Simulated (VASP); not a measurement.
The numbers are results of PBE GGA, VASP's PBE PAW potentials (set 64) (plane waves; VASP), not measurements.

VASP input:

**KPOINTS**
```
Automatic
0
gamma
8 8 5
0 0 0
```

INCAR:
```
LASPH  =  .TRUE.
ENCUT  =  400
EDIFF  =  1E-6   # SCF stop (eV)
SIGMA  =  0.1   # width (eV)
ISPIN  =  2   # spin-polarised
ISIF  =  2
LREAL  =  .FALSE.   # projection in real space or not
NELM  =  100
LWAVE  =  .FALSE.
MAGMOM  =  2*3.6 2*0.0
LCHARG  =  .FALSE.
LMAXMIX  =  4
SYSTEM  =  MnSb
GGA  =  PE   # PBE
PREC  =  Accurate
LORBIT  =  10
ISMEAR  =  1   # Methfessel-Paxton
ALGO  =  Damped
```

### POSCAR
```
MnSb
1
    2.0650000000    -3.5766850000     0.0000000000
    2.0650000000     3.5766850000     0.0000000000
    0.0000000000     0.0000000000     5.7900000000
Mn Sb
2 2
Direct
  0.0000000000   0.0000000000   0.5000000000
  0.0000000000   0.0000000000   0.0000000000
  0.3333330000   0.6666670000   0.2500000000
  0.6666670000   0.3333330000   0.7500000000
```

POTCAR, in this order: Mn_pv Sb (PBE.64 set). Program: vasp_std.

Output of the run:

**OSZICAR**
```
       N       E                     dE             d eps       ncg     rms           ort
DAV:   1     0.435154577837E+03    0.43515E+03   -0.15139E+04   780   0.123E+03
DAV:   2     0.718792289942E+02   -0.36328E+03   -0.35504E+03   780   0.424E+02
DAV:   3    -0.711191393448E+01   -0.78991E+02   -0.75315E+02   780   0.185E+02
DAV:   4    -0.242276925857E+02   -0.17116E+02   -0.16169E+02   780   0.838E+01
DAV:   5    -0.271648870568E+02   -0.29372E+01   -0.28127E+01   780   0.288E+01
SDA:   6    -0.171193482878E+02    0.10046E+02   -0.32479E+02   780   0.812E+02   0.000E+00
DMP:   7    -0.143031395265E+02    0.28162E+01   -0.34617E+02   780   0.125E+03  -0.998E+02
DMP:   8    -0.223000805500E+02   -0.79969E+01   -0.10554E+02   780   0.444E+02  -0.471E+02
DMP:   9    -0.253224526274E+02   -0.30224E+01   -0.17064E+01   780   0.815E+01  -0.102E+02
DMP:  10    -0.261145846188E+02   -0.79213E+00   -0.42504E+00   780   0.116E+01  -0.247E+00
DMP:  11    -0.260945861283E+02    0.19998E-01   -0.54487E+00   780   0.181E+01  -0.117E+01
DMP:  12    -0.262502103583E+02   -0.15562E+00   -0.10020E+00   780   0.471E+00  -0.578E+00
DMP:  13    -0.263007732687E+02   -0.50563E-01   -0.25547E-01   780   0.630E-01   0.223E-02
DMP:  14    -0.263049341791E+02   -0.41609E-02   -0.22791E-01   780   0.735E-01  -0.432E-01
DMP:  15    -0.263119421999E+02   -0.70080E-02   -0.60126E-02   780   0.232E-01  -0.215E-01
DMP:  16    -0.263148664367E+02   -0.29242E-02   -0.11197E-02   780   0.302E-02  -0.584E-03
DMP:  17    -0.263150271581E+02   -0.16072E-03   -0.13367E-02   780   0.411E-02  -0.202E-02
DMP:  18    -0.263154628771E+02   -0.43572E-03   -0.21008E-03   780   0.962E-03  -0.114E-02
DMP:  19    -0.263155757724E+02   -0.11290E-03   -0.96846E-04   780   0.227E-03   0.407E-04
DMP:  20    -0.263155947940E+02   -0.19022E-04   -0.70846E-04   780   0.235E-03  -0.151E-03
DMP:  21    -0.263156247751E+02   -0.29981E-04   -0.97489E-05   780   0.338E-04  -0.246E-04
DMP:  22    -0.263156306122E+02   -0.58371E-05   -0.94133E-05   780   0.219E-04   0.426E-05
DMP:  23    -0.263156341741E+02   -0.35619E-05   -0.36967E-05   780   0.119E-04  -0.708E-05
DMP:  24    -0.263156360774E+02   -0.19033E-05   -0.82063E-06   780   0.147E-05   0.152E-05
DMP:  25    -0.263156363750E+02   -0.29756E-06   -0.75261E-06   780   0.187E-05   0.216E-07
   1 F= -.26315636E+02 E0= -.26315581E+02  d E =-.166852E-03  mag=     6.7063
```

File OUTCAR:
```
------------------------ aborting loop because EDIFF is reached ----------------------------------------
  FORCE on cell =-STRESS in cart. coord.  units (eV):
  Direction    XX          YY          ZZ          XY          YZ          ZX
  --------------------------------------------------------------------------------------
  Total       -1.3594292     -1.3594292     -2.2594885     -0.0000000      0.0000000     -0.0000000
  in kB      -25.4658316    -25.4658328    -42.3264074     -0.0000000      0.0000000     -0.0000000
  external PRESSURE =     -31.0860239 kB  Pullay stress =       0.0000000 kB
  volume of cell :       85.53
      direct lattice vectors                 reciprocal lattice vectors
     2.065000000 -3.576685000  0.000000000     0.242130751 -0.139794251  0.000000000
     2.065000000  3.576685000  0.000000000     0.242130751  0.139794251  0.000000000
     0.000000000  0.000000000  5.790000000     0.000000000  0.000000000  0.172711572
 POSITION                                       TOTAL-FORCE (eV/Angst)
 -----------------------------------------------------------------------------------
      0.00000      0.00000      2.89500        -0.000000      0.000000      0.000000
      0.00000      0.00000      0.00000        -0.000000      0.000000      0.000000
      2.06500      1.19223      1.44750         0.000000     -0.000000      0.000000
      2.06500     -1.19223      4.34250        -0.000000      0.000000     -0.000000
 -----------------------------------------------------------------------------------
    total drift:                                0.000000      0.000000      0.000000
  FREE ENERGIE OF THE ION-ELECTRON SYSTEM (eV)
  ---------------------------------------------------
  free  energy   TOTEN  =       -26.3156363750 eV

  energy  without entropy=      -26.3154695228  energy(sigma->0) =      -26.31558076

 total charge

# of ion       s       p       d       tot
------------------------------------------
    1        0.274   6.211   5.036  11.521
    2        0.274   6.211   5.036  11.521
    3        1.142   1.268   0.041   2.451
    4        1.142   1.268   0.041   2.451
--------------------------------------------------
tot          2.832  14.957  10.154  27.943

 magnetization (x)

# of ion       s       p       d       tot
------------------------------------------
    1        0.038   0.027   3.330   3.395
    2        0.038   0.027   3.330   3.395
    3        0.012  -0.144   0.006  -0.126
    4        0.012  -0.144   0.006  -0.126
--------------------------------------------------
tot          0.099  -0.235   6.673   6.536
```
(Selected blocks of OUTCAR.)

The moments were started parallel, and other spin orders were not tried in this run.

The compound is MnSb in the NiAs type structure. The cell was not relaxed at this level. The run is one of a series of settings (ALGO = Damped against the base run), some of them coarse on purpose.
